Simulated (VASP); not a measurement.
Method: PBE GGA, VASP's PBE PAW potentials (set 64) (plane waves; VASP).

The input files of a VASP run:

### KPOINTS
```
Automatic mesh
0
Gamma
20 20 20
0 0 0
```

INCAR:
```
PREC = Normal
LCHARG = F
ALGO = Fast
LWAVE = F
NELM = 100   ! most electronic steps
SIGMA = 0.1
LASPH = T   ! aspherical one-centre terms
EDIFF = 1E-5   ! SCF stop (eV)
LREAL = F   ! projection in real space or not
ISMEAR = 1   ! Methfessel-Paxton
GGA = PE   ! PBE
NSW = 20   ! most ionic steps
SYSTEM = Pd
IBRION = 2
LMAXMIX = 4
EDIFFG = -0.03
NELMIN = 4
ISIF = 2
ENCUT = 400
```

POSCAR:
```
Pd
1
    0.0000000000     1.9715613141     1.9715613141
    1.9715613141     0.0000000000     1.9715613141
    1.9715613141     1.9715613141     0.0000000000
Pd
1
Direct
  0.0000000000   0.0000000000   0.0000000000
```

POTCAR, in this order: Pd (PBE.64 set). Program: vasp_std.

Problem. Predict the energy per atom (σ→0) and band gap (on the k-mesh).

Solution. 
```yaml
energy per atom (σ→0): -5.214 eV/atom
band gap (on the k-mesh): none (metal, semimetal or under 0.01 eV)
```

File OSZICAR:
```
...
DAV:   4    -0.548969703536E+01   -0.16241E-02   -0.16240E-02  5371   0.123E+00
DAV:   5    -0.548971509232E+01   -0.18057E-04   -0.18056E-04  5356   0.110E-01    0.694E+00
RMM:   6    -0.522621426247E+01    0.26350E+00   -0.51045E-01  4608   0.782E+00    0.337E+00
RMM:   7    -0.521744845902E+01    0.87658E-02   -0.83378E-03  4608   0.119E+00    0.183E+00
RMM:   8    -0.521409511737E+01    0.33533E-02   -0.12913E-03  4608   0.375E-01    0.942E-02
RMM:   9    -0.521407267149E+01    0.22446E-04   -0.18256E-04  4608   0.144E-01    0.314E-02
RMM:  10    -0.521407742832E+01   -0.47568E-05   -0.37311E-05  3872   0.574E-02
   1 F= -.52140774E+01 E0= -.52138833E+01  d E =-.521408E+01
```

The compound is Pd in the fcc structure. It was relaxed first.
